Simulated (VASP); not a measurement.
# Ba2Cd2Sb2SeF2 (a cell with a defect) in VASP: a series of runs

One crystal, Ba2Cd2Sb2SeF2 (a cell with a defect), is run at these levels: PBE; tasks: single point.

Program: VASP 6.6.1. These are calculated values, not measurements. Logs are shortened: lines on timing, memory, paths and dates and some standing lists are left out, and cuts for length are marked.

## Step 1: The crystal as given

The cell holds a defect, 9 atoms: a = 4.639 Å, b = 4.625 Å, c = 10.362 Å, α = 91.51°, β = 91.24°, γ = 88.67°.

The cell was built by a generator and needn't be a form met in nature.

## Step 2: Single point, PBE

INCAR

```
PREC = Accurate
ENCUT = 520
EDIFF = 1E-6
ISMEAR = 0
SIGMA = 0.1
LREAL = F
LASPH = T
NELM = 80
ALGO = Normal
ISIF = 2
LWAVE = F
LCHARG = F
GGA = PE
NBANDS = 47
```

KPOINTS

```
regular mesh
0
Gamma
  3 3 2
```

POSCAR

```
Ba2Cd2Sb2SeF2
1.0
    4.6384960000      0.0533360000     -0.0510700000
    0.0533360000      4.6239670000     -0.0623700000
   -0.1086260000     -0.1326610000     10.3609690000
Ba Cd Sb F Se
2 2 2 2 1
Direct
    0.2507043657      0.2722297321      0.3591022655
    0.7257926046      0.7291303636      0.6417983771
    0.2609764928      0.6903479938      0.9988752089
    0.6789377213      0.2525510533      0.9857121432
    0.2615439008      0.3122569177      0.8080098021
    0.7313122877      0.7931199573      0.1895491638
    0.1884383765      0.7384654768      0.4963217861
    0.7684703129      0.1833058207      0.4751373702
    0.2428948970      0.1846462383      0.0692679448
```

Potentials or basis: VASP PAW PBE potentials, release 64 (Ba_sv, Cd, Sb, F, Se).

Launch:

```sh
$ cat potpaw_PBE.64/Ba_sv/POTCAR potpaw_PBE.64/Cd/POTCAR potpaw_PBE.64/Sb/POTCAR potpaw_PBE.64/F/POTCAR potpaw_PBE.64/Se/POTCAR > POTCAR
$ mpirun -np 1 vasp_std > vasp.out
```

OUTCAR:

```text
PREC = Accurate
   ENCUT = 520
   EDIFF = 1E-6
   ISMEAR = 0
   LREAL = F
   LASPH = T
   NELM = 80
   ISIF = 2
   GGA = PE

 ion  position               nearest neighbor table
   1  0.251  0.272  0.359-   7 2.57   8 2.61   8 2.69   7 2.90   9 3.02   6 3.56   6 3.70   6 3.80
                             6 3.81   2 4.18   3 4.25   2 4.33   2 4.43   2 4.67
   2  0.726  0.729  0.642-   7 2.65   8 2.77   7 2.89   8 3.03   5 3.44   5 3.55   5 3.81   5 4.04
                             1 4.18   4 4.25   4 4.26   1 4.33   1 4.43   1 4.67
   3  0.261  0.690  0.999-   9 2.38   9 2.47   5 2.61   4 2.77   6 2.95   6 3.21   4 3.29   4 3.41
                             5 3.53   4 3.71   1 4.25
   4  0.679  0.253  0.986-   9 2.25   5 2.66   9 2.75   3 2.77   6 3.04   6 3.24   3 3.29   5 3.32
                             3 3.41   3 3.71   2 4.25   2 4.26
   5  0.262  0.312  0.808-   3 2.61   4 2.66   9 2.79   4 3.32   2 3.44   3 3.53   2 3.55   2 3.81
                             2 4.04
   6  0.731  0.793  0.190-   3 2.95   4 3.04   9 3.13   3 3.21   4 3.24   1 3.56   1 3.70   1 3.80
                             1 3.81
   7  0.188  0.738  0.496-   1 2.57   2 2.65   2 2.89   1 2.90
   8  0.768  0.183  0.475-   1 2.61   1 2.69   2 2.77   2 3.03
   9  0.243  0.185  0.069-   4 2.25   3 2.38   3 2.47   4 2.75   5 2.79   1 3.02   6 3.13

  LATTYP: Found a triclinic cell.
 ALAT       =     4.6246951859
 B/A-ratio  =     1.3999062978
 C/A-ratio  =     2.2406639146
 COS(alpha) =     0.0033591307
 COS(beta)  =     0.0264054934
 COS(gamma) =     0.6977272247

  Lattice vectors:

 A1 = (  -0.0533360000,  -4.6239670000,   0.0623700000)
 A2 = (   4.5851600000,  -4.5706310000,   0.0113000000)
 A3 = (  -0.1086260000,  -0.1326610000,  10.3609690000)

Analysis of symmetry for initial positions (statically):
=====================================================================
 Subroutine PRICEL returns:
 Original cell was already a primitive cell.

 Routine SETGRP: Setting up the symmetry group for a
 triclinic supercell.

 Subroutine GETGRP returns: Found  1 space group operations
 (whereof  1 operations were pure point group operations)
 out of a pool of  2 trial point group operations.

The static configuration has the point symmetry C_1 .

Analysis of symmetry for dynamics (positions and initial velocities):
=====================================================================
 Subroutine PRICEL returns:
 Original cell was already a primitive cell.

 Routine SETGRP: Setting up the symmetry group for a
 triclinic supercell.

 Subroutine GETGRP returns: Found  1 space group operations
 (whereof  1 operations were pure point group operations)
[... 111 lines left out ...]
   PSTRESS=    0.0 pullay stress
   NELECT =      74.0000    total number of electrons
   NUPDOWN=      -1.0000    fix difference up-down
   EMIN   =  10.00;   EMAX   =-10.00  energy-range for DOS
   EFERMI =   0.00;   METHOD = LEGACY
   ISMEAR =     0;   SIGMA  =   0.10  broadening in eV -4-tet -1-fermi 0-gaus
   EFERMI_NEDOS =   21; number of points for ismear=-14 and -15
   IALGO  =     38    algorithm
   IMIX   =      4    mixing-type and parameters
     AMIX     =   0.40;   BMIX     =  1.00
     AMIX_MAG =   1.60;   BMIX_MAG =  1.00
  volume/ion in A,a.u.               =      24.68       166.56
  Fermi-wavevector in a.u.,A,eV,Ry     =   1.134876  2.144605 17.523537  1.287944
  Thomas-Fermi vector in A             =   2.271580
   LORBIT       =      0    0 simple, 1 ext, 2 COOP (PROOUT), +10 PAW based schemes
   GGA     = PE    functional components
   LHFCALC =     F    Hartree Fock is set to
   AEXX    =    0.0000 exact exchange contribution
   IVDW    =     0    specifies the selected vdW correction
   LEPSILON=     F    determine dielectric tensor
   LRPA    =     F    only Hartree local field effects (RPA)
 non-spin polarized calculation
 Gauss-broadening in eV      SIGMA  =   0.10
  energy-cutoff  :      520.00
  volume of cell :      222.13
 maximum number of plane-waves:      6008
 NGX is ok and might be reduce to    36
   NGX = 17   NGY = 17   NGZ = 39

 number of electron      73.9999998 magnetization

 Free energy of the ion-electron system (eV)
  ---------------------------------------------------
  ext. energy  EPLUGINS =         0.00000000
  ---------------------------------------------------
  free energy    TOTEN  =       -29.32501711 eV

  energy without entropy =      -29.28998715  energy(sigma->0) =      -29.30750213

 E-fermi :   4.3797     XC(G=0):  -9.5365

 val. band max:        4.3539608709   @ k =   0.3333   0.3333  -0.0000
 cond. band min:       4.4298099837   @ k =   0.0000   0.3333  -0.0000
 fundamental gap:      0.0758491128
 Fermi energy:         4.3796754139

 k-point     1 :       0.0000    0.0000    0.0000
  band No.  band energies     occupation
      1     -24.0201      2.00000
      2     -23.2152      2.00000
      3     -19.1782      2.00000
      4     -19.0541      2.00000
      5     -11.7511      2.00000
      6      -9.2166      2.00000
[... 489 lines left out ...]
     46       8.6328      0.00000
     47       9.1248      0.00000

------------------------ aborting loop because EDIFF is reached ----------------------------------------

  FORCE on cell =-STRESS in cart. coord.  units (eV):
  Direction    XX          YY          ZZ          XY          YZ          ZX
  --------------------------------------------------------------------------------------
  -------------------------------------------------------------------------------------
  Total       20.4000842     20.6426004     16.9175384      0.5440703     -0.5482803     -2.7009530
  in kB      147.1402935    148.8894971    122.0216322      3.9242321     -3.9545977    -19.4812440
  external PRESSURE =     139.3504743 kB  Pullay stress =       0.0000000 kB

 VOLUME and BASIS-vectors are now :
 -----------------------------------------------------------------------------
  energy-cutoff  :      520.00
  volume of cell :      222.13
      direct lattice vectors                 reciprocal lattice vectors
     4.638496000  0.053336000 -0.051070000     0.215639921 -0.002457268  0.002229340
     0.053336000  4.623967000 -0.062370000    -0.002457268  0.216329877  0.002744108
    -0.108626000 -0.132661000 10.360969000     0.001048113  0.001290130  0.096543576

 POSITION                                       TOTAL-FORCE (eV/Angst)
 -----------------------------------------------------------------------------------
      1.13840      1.22451      3.69087        -0.159777     -0.264413      0.915402
      3.33576      3.32504      6.56711         0.266948      0.479954     -0.612375
      1.13886      3.07355     10.29293        -0.619136      0.938693     -0.267100
      3.05565      1.07323     10.16251         6.120974      0.567456     -1.638692
      1.14205      1.35062      8.33893        -1.015656     -0.480767     -3.816278
      3.41390      3.68122      1.87710         0.273405     -0.614667      0.329395
      0.85954      3.35885      5.08669         0.533237      0.149581      0.373458
      3.52271      0.82555      4.87221        -0.523389      0.478978      0.756036
      1.12899      0.85756      0.69376        -4.876605     -1.254815      3.960153
 -----------------------------------------------------------------------------------
    total drift:                               -0.000666     -0.000961      0.000203

  FREE ENERGIE OF THE ION-ELECTRON SYSTEM (eV)
  ---------------------------------------------------
  free  energy   TOTEN  =       -29.3250171085 eV

  energy  without entropy=      -29.2899871485  energy(sigma->0) =      -29.30750213
```

OSZICAR:

```text
N       E                     dE             d eps       ncg     rms          rms(c)
DAV:   1     0.591669004546E+03    0.59167E+03   -0.34018E+04   940   0.142E+03
DAV:   2     0.194335235749E+02   -0.57224E+03   -0.55703E+03  1097   0.328E+02
DAV:   3    -0.313539558545E+02   -0.50787E+02   -0.50404E+02  1153   0.105E+02
DAV:   4    -0.331628606835E+02   -0.18089E+01   -0.18042E+01  1328   0.158E+01
DAV:   5    -0.332047145789E+02   -0.41854E-01   -0.41844E-01  1259   0.248E+00    0.174E+01
DAV:   6    -0.294042944996E+02    0.38004E+01   -0.13953E+01  1178   0.270E+01    0.135E+01
DAV:   7    -0.293761750240E+02    0.28119E-01   -0.25546E+00  1104   0.677E+00    0.801E+00
DAV:   8    -0.293789572699E+02   -0.27822E-02   -0.10577E+00  1160   0.437E+00    0.146E+00
DAV:   9    -0.293228205200E+02    0.56137E-01   -0.44934E-01  1099   0.164E+00    0.519E-01
DAV:  10    -0.293234664799E+02   -0.64596E-03   -0.34557E-02  1104   0.946E-01    0.305E-01
DAV:  11    -0.293242742029E+02   -0.80772E-03   -0.53880E-03  1081   0.373E-01    0.159E-01
DAV:  12    -0.293248975178E+02   -0.62331E-03   -0.11243E-03  1096   0.157E-01    0.366E-02
DAV:  13    -0.293249915105E+02   -0.93993E-04   -0.15677E-04  1216   0.514E-02    0.207E-02
DAV:  14    -0.293250141383E+02   -0.22628E-04   -0.26455E-05  1089   0.259E-02    0.762E-03
DAV:  15    -0.293250172101E+02   -0.30718E-05   -0.63334E-06  1128   0.108E-02    0.390E-03
DAV:  16    -0.293250171085E+02    0.10156E-06   -0.16702E-06   840   0.640E-03
   1 F= -.29325017E+02 E0= -.29307502E+02  d E =-.350300E-01
```

stdout:

```text
POSCAR found type information on POSCAR BaCdSbF Se
 POSCAR found :  5 types and       9 ions
 scaLAPACK will be used
 LDA part: xc-table for (Slater+PW92), standard interpolation
 POSCAR, INCAR and KPOINTS ok, starting setup
 FFT: planning ... GRIDC
 FFT: planning ... GRID_SOFT
 FFT: planning ... GRID
 WAVECAR not read
 entering main loop
```

It took 2.6 min on 1 thread of Intel Xeon Platinum 8488C (Sapphire Rapids), shared host; peak memory 0.37 GiB.

What came out:

| Quantity | Value |
| --- | --- |
| Free energy | -29.3250 eV |
| Pressure | 13.9 GPa |
| Largest force | 6.406 eV/Å |
| Band gap on the k mesh | none (metal or under the smearing width) |

Forces on the atoms (eV/Å):
```
Ba  -0.160 -0.264  0.915
Ba   0.267  0.480 -0.612
Cd  -0.619  0.939 -0.267
Cd   6.121  0.567 -1.639
Sb  -1.016 -0.481 -3.816
Sb   0.273 -0.615  0.329
F    0.533  0.150  0.373
F   -0.523  0.479  0.756
Se  -4.877 -1.255  3.960
```

Caveat: the k mesh is coarse (spacing up to 0.45 Å⁻¹), so the values aren't converged. The run has no spin-orbit coupling, so splittings on Ba, Sb are missing.

## Step 3: Single point, PBE

INCAR

```
SYSTEM = Ba2Cd2Sb2SeF2
PREC = Accurate
ENCUT = 520
EDIFF = 1E-6
ISMEAR = 0
SIGMA = 0.1
LREAL = .False.
LASPH = .True.
NELM = 80
ALGO = Normal
ISIF = 2
LWAVE = .False.
LCHARG = .False.
GGA = PE
NBANDS = 47
```

KPOINTS

```
Automatic mesh
0
Gamma
  3 3 2
  0 0 0
```

POSCAR

```
Ba2Cd2Sb2SeF2
1.0
    4.6384960000      0.0533360000     -0.0510700000
    0.0533360000      4.6239670000     -0.0623700000
   -0.1086260000     -0.1326610000     10.3609690000
Ba Cd Sb F Se
2 2 2 2 1
Direct
    0.2482481711      0.2701098453      0.3562657880
    0.7237893280      0.7248492914      0.6393079423
    0.2520816797      0.7037822193      1.0017472023
    0.7160815665      0.2480686732      0.9803957843
    0.2676162820      0.3232589293      0.8062746663
    0.7254959324      0.7897391699      0.1893240014
    0.1927509998      0.7369574204      0.5164242676
    0.7843486757      0.1783954378      0.4826937722
    0.2051850649      0.1728276030      0.0783793542
```

Potentials or basis: VASP PAW PBE potentials, release 64 (Ba_sv, Cd, Sb, F, Se).

Launch:

```sh
$ cat potpaw_PBE.64/Ba_sv/POTCAR potpaw_PBE.64/Cd/POTCAR potpaw_PBE.64/Sb/POTCAR potpaw_PBE.64/F/POTCAR potpaw_PBE.64/Se/POTCAR > POTCAR
$ mpirun -np 1 vasp_std > vasp.out
```

It took 1.7 min on 1 thread of Intel Xeon Platinum 8488C (Sapphire Rapids), shared host; peak memory 0.37 GiB.

It converged, with:

| Quantity | Value |
| --- | --- |
| Free energy | -30.4865 eV |
| Pressure | 11.9 GPa |
| Largest force | 2.696 eV/Å |
| Band gap on the k mesh | none (metal or under the smearing width) |

Forces on the atoms (eV/Å):
```
Ba   0.031  0.006  1.742
Ba   0.214  0.527 -0.437
Cd   0.231 -1.812 -1.029
Cd   0.072  0.523 -0.993
Sb  -0.313 -0.461 -2.350
Sb   0.354 -0.649  0.533
F    0.733 -0.077 -0.208
F   -0.691  0.589  0.498
Se  -0.631  1.354  2.245
```

Stress tensor (GPa, compression positive):
```
10.43 -0.75 -0.06
-0.75 13.64  0.55
-0.06  0.55 11.51
```

Levels at points of the mesh, in eV from the Fermi level:
```
           k point  band 34  band 35  band 36  band 37  band 38  band 39  band 40  band 41
(0.00, 0.00, 0.00)    -1.58    -0.93    -0.57     0.04     0.29     0.93     1.56     1.96
(0.00, 0.00, 0.50)    -1.57    -1.15    -0.58    -0.07     0.36     1.13     1.55     1.89
```

Caveat: the k mesh is coarse (spacing up to 0.45 Å⁻¹), so the values aren't converged. The run has no spin-orbit coupling, so splittings on Ba, Sb are missing.

## Step 4: Single point, PBE

INCAR

```
SYSTEM = Ba2Cd2Sb2SeF2
PREC = Accurate
ENCUT = 520
EDIFF = 1E-6
ISMEAR = 0
SIGMA = 0.1
LREAL = .FALSE.
LASPH = .TRUE.
NELM = 60
ALGO = Normal
ISIF = 2
LWAVE = .FALSE.
LCHARG = .FALSE.
GGA = PE
NBANDS = 47
```

KPOINTS

```
regular mesh
0
G
  3 3 2
  0 0 0
```

POSCAR

```
Ba2Cd2Sb2SeF2
1.0
    4.6384960000      0.0533360000     -0.0510700000
    0.0533360000      4.6239670000     -0.0623700000
   -0.1086260000     -0.1326610000     10.3609690000
Ba Cd Sb F Se
2 2 2 2 1
Direct
    0.2459329407      0.2681948067      0.3556735963
    0.7226515197      0.7222371394      0.6363892937
    0.2444704156      0.7112438285      1.0030006249
    0.7516153305      0.2456201994      0.9738193722
    0.2722110867      0.3321133892      0.8014714388
    0.7211065224      0.7847232240      0.1897862157
    0.2090429393      0.7334779122      0.5338281429
    0.7871630624      0.1849954611      0.4937550324
    0.1665291867      0.1668948875      0.0919068361
```

Launch:

```sh
$ cat potpaw_PBE.64/Ba_sv/POTCAR potpaw_PBE.64/Cd/POTCAR potpaw_PBE.64/Sb/POTCAR potpaw_PBE.64/F/POTCAR potpaw_PBE.64/Se/POTCAR > POTCAR
$ mpirun -np 1 vasp_std > vasp.out
```

Run time: 2.1 min. Hardware: 1 thread of Intel Xeon Platinum 8488C (Sapphire Rapids), shared host; peak memory 0.38 GiB.

Results (log left out):

```
Free energy            : -30.4047 eV
Pressure               : 12.3 GPa
Largest force          : 4.463 eV/Å
Band gap on the k mesh : none (metal or under the smearing width)
```

Forces in eV/Å, atoms in the order of the input:
```
Ba   0.194  0.220  2.877
Ba   0.326  0.552 -0.178
Cd   0.882 -2.440 -1.546
Cd  -3.534  0.912 -2.568
Sb   0.096 -0.584 -0.986
Sb   0.238 -0.609  0.658
F    0.539 -0.048 -0.736
F   -0.555  0.581  0.154
Se   1.813  1.416  2.323
```

Stress tensor (GPa, compression positive):
```
11.31 -1.39  1.95
-1.39 12.06  0.57
 1.95  0.57 13.57
```

Levels at points of the mesh, in eV from the Fermi level:
| k point | band 34 | band 35 | band 36 | band 37 | band 38 | band 39 | band 40 | band 41 |
| --- | --- | --- | --- | --- | --- | --- | --- | --- |
| (0.00, 0.00, 0.00) | -1.54 | -1.07 | -0.46 | -0.06 | 0.55 | 1.28 | 1.68 | 1.96 |
| (0.00, 0.00, 0.50) | -1.52 | -1.36 | -0.48 | -0.09 | 0.64 | 1.46 | 1.52 | 2.03 |

Caveat: the k mesh is coarse (spacing up to 0.45 Å⁻¹), so the values aren't converged.
